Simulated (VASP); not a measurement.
# MgZr (space group P4/mmm): computed properties

These are LDA (Ceperley-Alder, Perdew-Zunger), VASP's LDA PAW potentials (set 64) (plane waves; VASP) values and carry that method's errors.

```
Item                                                                                                   Result
----------------------------------  -------------------------------------------------------------------------
space group                                                                                      P4/mmm (123)
cell                                a = 3.010 Å, b = 3.010 Å, c = 4.544 Å, α = 90.00°, β = 90.00°, γ = 90.00°
volume per atom                                                                                 20.58 Å³/atom
band gap (over mesh and band path)                                   none (metal, semimetal or under 0.01 eV)
band gap with spin-orbit coupling                                                             none (metallic)
density                                                                                            4.66 g/cm³
optical Γ-point spectrum                                                                   209 (×2), 269 cm⁻¹
C11                                                                                                  74.1 GPa
C12                                                                                                  87.3 GPa
C13                                                                                                  63.9 GPa
C33                                                                                                   101 GPa
C44                                                                                                  61.7 GPa
C66                                                                                                  16.9 GPa
```

```
MgZr
1.0
    3.01009     0.00000     0.00000
    0.00000     3.01009     0.00000
    0.00000     0.00000     4.54380
Mg Zr
1 1
Direct
  0.00000   0.00000   0.00000
  0.50000   0.50000   0.50000
```

Finite-difference elastic constants of metals are sensitive to mesh and smearing; shear constants can be off by tens of GPa. As computed, C11 is below C12, so this tetragonal cell is mechanically unstable: stretching a while shrinking b lowers its energy. The gap between the two constants is small enough that this verdict could change with mesh and smearing.

The structure comes from a computed database's MgZr entry (P4/mmm); how it stands against other phases isn't given here. It was relaxed first, which changed the volume by -7 %. Symmetry was kept, so distortions that lower it aren't found.
